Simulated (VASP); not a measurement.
# Band-edge properties of AsP, part 3 of 3

Wanted: where the band edges of AsP lie, how heavy the carriers are and how strain moves the gap. The cell is generated by rule, not measured, and may not be a known phase.

VASP 6.6.1, plane waves and PAW; the level of theory is named at each step.

Still holding for the runs below: The k-mesh is coarse for a metal.

So far. Step 3 (Bands on a dense mesh): At 20.8 GPa the cell is away from the equilibrium volume of this level: left free, it would expand. Step 5 (Orbitals for bands with HSE06): The run ends at a pressure of 23.98 GPa.

The structure was built from a prototype and need not be the compound's stable phase.

### 6. Bands with HSE06

This step: HSE06; plane waves and PAW (As, P); invented cell (VASP 6.6.1).

A quarter of screened exact exchange corrects much of the semilocal gap error; its cost forces a coarser mesh.

INCAR

```
SYSTEM = AsP
PREC = Accurate
ENCUT = 400
EDIFF = 1E-06
NELM = 100
ISMEAR = 0
SIGMA = 0.02
LREAL = .FALSE.
ALGO = Normal
LHFCALC = .TRUE.
AEXX = 0.25
GGA = PE
HFSCREEN = 0.2
LASPH = .TRUE.
NBANDS = 11
PRECFOCK = Fast
LORBIT = 11
LWAVE = .FALSE.
LCHARG = .FALSE.
KPAR = 4
ISIF = 2
```

POSCAR

```
AsP
1.0
    0.0000000000      2.6442600000      2.6442600000
    2.6442600000      0.0000000000      2.6442600000
    2.6442600000      2.6442600000      0.0000000000
As P
1 1
Direct
    0.0000000000      0.0000000000      0.0000000000
    0.2500000000      0.2500000000      0.2500000000
```

KPOINTS

```
Automatic mesh
0
Gamma
6 6 6
0 0 0
```

KPOINTS_OPT

```
Line mode
8
Line-mode
Reciprocal
  0.00000000   0.00000000   0.00000000 GAMMA
  0.50000000   0.00000000   0.50000000 X

  0.50000000   0.00000000   0.50000000 X
  0.50000000   0.25000000   0.75000000 W

  0.50000000   0.25000000   0.75000000 W
  0.37500000   0.37500000   0.75000000 K

  0.37500000   0.37500000   0.75000000 K
  0.00000000   0.00000000   0.00000000 GAMMA

  0.00000000   0.00000000   0.00000000 GAMMA
  0.50000000   0.50000000   0.50000000 L

  0.50000000   0.50000000   0.50000000 L
  0.62500000   0.25000000   0.62500000 U

  0.62500000   0.25000000   0.62500000 U
  0.50000000   0.25000000   0.75000000 W

  0.50000000   0.25000000   0.75000000 W
  0.50000000   0.50000000   0.50000000 L

  0.50000000   0.50000000   0.50000000 L
  0.37500000   0.37500000   0.75000000 K

  0.62500000   0.25000000   0.62500000 U
  0.50000000   0.00000000   0.50000000 X
```

The projector-augmented-wave data sets are As and P (PBE family, release 64).

The WAVECAR or CHGCAR of an earlier step is read.

The run is started by

```console
mpirun -np 4 vasp_std
```

Output:

```text
[banner, memory and clock lines left out]
running    4 mpi-ranks, on    1 nodes
 distrk:  each k-point on    1 cores,    4 groups
 distr:  one band on    1 cores,    1 groups

 POSCAR found type information on POSCAR AsP
 POSCAR found :  2 types and       2 ions
 LDA part: xc-table for (Slater+PW92), standard interpolation
 found WAVECAR, reading the header
 POSCAR, INCAR and KPOINTS ok, starting setup
 FFT: planning ... GRIDC
 FFT: planning ... GRID_SOFT
 FFT: planning ... GRID
 reading WAVECAR
 the WAVECAR file was read successfully
 initial charge from wavefunction
 entering main loop
       N       E                     dE             d eps       ncg     rms          rms(c)
DAV:   1    -0.100440194678E+02   -0.10044E+02   -0.38187E-01   378   0.461E+00    0.191E+00
DAV:   2    -0.100440425514E+02   -0.23084E-04   -0.39836E-03   411   0.476E-01    0.124E+00
DAV:   3    -0.100428791121E+02    0.11634E-02   -0.93605E-04   409   0.168E-01    0.706E-01
DAV:   4    -0.100425595272E+02    0.31958E-03   -0.34584E-04   400   0.985E-02    0.397E-01
DAV:   5    -0.100424738432E+02    0.85684E-04   -0.89192E-05   408   0.507E-02    0.222E-01
DAV:   6    -0.100424506078E+02    0.23235E-04   -0.21829E-05   417   0.257E-02    0.124E-01
DAV:   7    -0.100424450762E+02    0.55316E-05   -0.52664E-06   411   0.130E-02    0.702E-02
DAV:   8    -0.100424436228E+02    0.14534E-05   -0.12951E-06   215   0.685E-03    0.403E-02
DAV:   9    -0.100424435743E+02    0.48554E-07   -0.53396E-07   203   0.477E-03
   1 F= -.10042444E+02 E0= -.10041914E+02  d E =-.105974E-02
 Start KPOINTS_OPT (optional k-point list driver)
k-point batch [1-16\80]
       N       E                     dE             ncg
DAV:   1     0.277892465720E+03   -0.41188E+04      352
DAV:   2    -0.132813933266E+03   -0.41071E+03      457
DAV:   3    -0.156457160323E+03   -0.23643E+02      488
DAV:   4    -0.156760261427E+03   -0.30310E+00      470
DAV:   5    -0.156762772962E+03   -0.25115E-02      483
DAV:   6    -0.156762794093E+03   -0.21131E-04      467
DAV:   7    -0.156762794340E+03   -0.24773E-06      461
[...]
k-point batch [65-80\80]
       N       E                     dE             ncg
DAV:   1     0.204272962037E+03   -0.52047E+04      352
DAV:   2    -0.206271187035E+03   -0.41054E+03      439
DAV:   3    -0.229874827006E+03   -0.23604E+02      477
DAV:   4    -0.230165296365E+03   -0.29047E+00      503
DAV:   5    -0.230167307065E+03   -0.20107E-02      497
DAV:   6    -0.230167321952E+03   -0.14887E-04      481
DAV:   7    -0.230167322111E+03   -0.15892E-06      446
```

Run time: 4.3 min. Hardware: 4 MPI ranks of Intel Xeon Platinum 8488C (Sapphire Rapids), shared host; peak memory 1.1 GiB.

Parts of OUTCAR (step 6):

```text
   k-points           NKPTS =     16   k-points in BZ     NKDIM =    216   number of bands    NBANDS=     11

   NELECT =      10.0000    total number of electrons

  exchange ACFDT corr.  =         0.00000000  see jH, gK, PRB 81, 115126

 E-fermi :   7.7101

 k-point     1 :       0.0000    0.0000    0.0000
  band No.  band energies     occupation
    ...
      4       3.4528      2.00000
      5       4.2149      2.00000
      6       7.3867      2.00000
      7       7.3867      2.00000
      8       7.3867      2.00000
      9      13.3519      0.00000
     10      15.1351      0.00000
     11      15.1351      0.00000

  Total        4.8387958      4.8387958      4.8387958     -0.0000000      0.0000000      0.0000000
  in kB      209.6550944    209.6550944    209.6550944     -0.0000000      0.0000000      0.0000000
  external PRESSURE =     209.6550944 kB  Pullay stress =       0.0000000 kB

 POSITION                                       TOTAL-FORCE (eV/Angst)
 -----------------------------------------------------------------------------------
      0.00000      0.00000      0.00000         0.000000      0.000000      0.000000
      1.32213      1.32213      1.32213        -0.000000     -0.000000     -0.000000
 -----------------------------------------------------------------------------------
    total drift:                                0.000000     -0.000000     -0.000000

  FREE ENERGIE OF THE ION-ELECTRON SYSTEM (eV)
  ---------------------------------------------------
  free  energy   TOTEN  =       -10.0424435743 eV

  energy  without entropy=      -10.0413838330  energy(sigma->0) =      -10.04191370

[... 7 parts as in an earlier step ...]

[... 9 further parts left out ...]
```

Numbers from this step:

```yaml
scf_cycles: 9
free_energy_toten: -10.04 eV
energy_at_zero_smearing: -10.04 eV
fermi_energy: 7.710 eV
pressure: 20.97 GPa
```

The electronic bands at the labelled points (eV, zero at the Fermi level; # counts the bands kept):

```tsv
point	#1	#2	#3	#4	#5	#6	#7	#8
Γ	-4.26	-4.26	-4.26	-3.50	-0.32	-0.32	-0.32	5.64
0.43 of the way	-8.85	-5.99	-5.99	-1.70	0.04	2.51	2.51	4.91
X	-14.33	-7.45	-7.45	-2.27	-2.06	7.47	7.47	9.61
0.57 of the way	-14.26	-8.03	-8.00	-0.61	-0.37	4.96	5.17	9.03
W	-14.22	-8.33	-8.29	1.51	2.17	2.25	2.48	8.92
0.57 of the way	-13.90	-8.70	-7.44	-0.80	1.69	3.98	4.29	7.25
K	-13.82	-8.79	-6.98	-1.70	1.61	5.16	5.21	6.11
0.57 of the way	-9.40	-6.68	-4.91	-1.15	0.79	0.88	2.70	5.53
Γ	-4.26	-4.26	-4.26	-3.50	-0.32	-0.32	-0.32	5.64
0.43 of the way	-8.77	-4.97	-4.97	-2.40	0.72	0.72	2.34	6.52
L	-12.86	-5.69	-5.69	-3.12	1.20	1.20	6.21	8.95
0.57 of the way	-13.00	-8.20	-6.38	-1.28	1.92	3.00	4.59	6.80
U	-13.82	-8.79	-6.98	-1.70	1.61	5.16	5.21	6.11
0.43 of the way	-13.90	-8.70	-7.44	-0.80	1.69	3.98	4.29	7.25
W	-14.22	-8.33	-8.29	1.51	2.17	2.25	2.48	8.92
0.43 of the way	-13.11	-8.39	-6.85	-0.21	0.99	3.77	4.66	5.53
L	-12.86	-5.69	-5.69	-3.12	1.20	1.20	6.21	8.95
0.43 of the way	-12.90	-7.56	-6.13	-1.45	1.27	2.28	5.49	7.22
K	-13.82	-8.79	-6.98	-1.70	1.61	5.16	5.21	6.11
jump to U	-13.82	-8.79	-6.98	-1.70	1.61	5.16	5.21	6.11
0.43 of the way	-14.22	-8.18	-7.29	-2.01	-0.64	6.37	6.51	7.87
X	-14.33	-7.45	-7.45	-2.27	-2.06	7.47	7.47	9.61
```

Of the projections kept (As, P), the largest for each band there; the rest of the weight can lie on other orbitals:

```tsv
point	#1	#2	#3	#4	#5	#6	#7	#8
Γ	As 0.52	As 0.52	As 0.52	As 0.50	As 0.59	As 0.59	As 0.59	As 0.55
X	P 0.81	As 0.53	As 0.53	P 0.51	As 0.65	As 0.55	As 0.55	P 0.79
W	P 0.82	As 0.58	P 0.51	P 0.67	As 0.73	P 0.69	As 0.99	As 0.80
K	P 0.58	As 0.53	As 0.53	As 0.56	As 0.51	As 0.55	As 0.56	As 0.62
Γ	As 0.52	As 0.52	As 0.52	As 0.50	As 0.59	As 0.59	As 0.59	As 0.55
L	As 0.51	As 0.52	As 0.52	As 0.52	As 0.61	As 0.61	P 0.51	P 0.71
```

The electronic bands as a text plot (rows in eV, shown from -8.0 to 4.9 only):

```
    4.6 |               * *                   *            * *
    4.0 |    **        *  *           *      *  *   *       *
    3.5 |              *  **                     *  *
    3.0 |            **    ***               *   * * *     **
    2.4 |   *         *    *  *      *      * *   **      *  *
    1.9 |             ***   ** *           *    ****  *    *
    1.4 |  *         **  *  **         **** *  *  * *  ****
    0.8 |            *        *     ***    *       * **       *
    0.3 | * *                  ***  *            *  *
   -0.2 |*   **     *  *        ****
   -0.8 | **   *    *      ***                  *    *
   -1.3 |  *       *    * *   *             ***           **** *
   -1.8 |   *   ***      *     *           *   *      *       ***
   -2.4 | *  ******             ** ***                 *        *
   -2.9 |                             *****             **
   -3.4 |*                        *
   -4.0 |
   -4.5 |**                    ******
   -5.1 |  *                  *      **
   -5.6 | *                 ** *** *   ****            ***
   -6.1 |   *              *              ***        *** ***
   -6.7 |    **           *   *            * **             **
   -7.2 |  *   ***      **          *          **   * *       ***
   -7.7 |         **   *    ** *            *    * * *    *    **
         Γ       X    W  K        Γ      L     U  W     L   K|U X
```

Of the bands kept, 4 cross the Fermi level on this path.

### 7. Outcome

| Quantity | Value |
| --- | --- |
| gap, PBEsol | none |
| gap with spin-orbit coupling | none |
| gap, HSE06 without spin-orbit coupling | none |

What this shows: At this level the bands overlap or touch. Masses were not obtained, since there is no gap at this level. The strain response was not obtained, since there is no gap at this level.

[Lines on the potential files, build, host, timing and source positions are cut from VASP's logs without a mark.]

[Logs are printed without paths, hosts, clocks, repeated set-up lines and the standing remarks that a program may print on its own settings, such as how far it seeks lower states.]

[Hosts, paths, dates, database ids (printed as entryN), source tags and the programs' standing remarks are cut or masked in the printed files.]

[In band tables of VASP the shares of atoms and orbitals are scaled to a sum of 1 inside the atoms' spheres.]
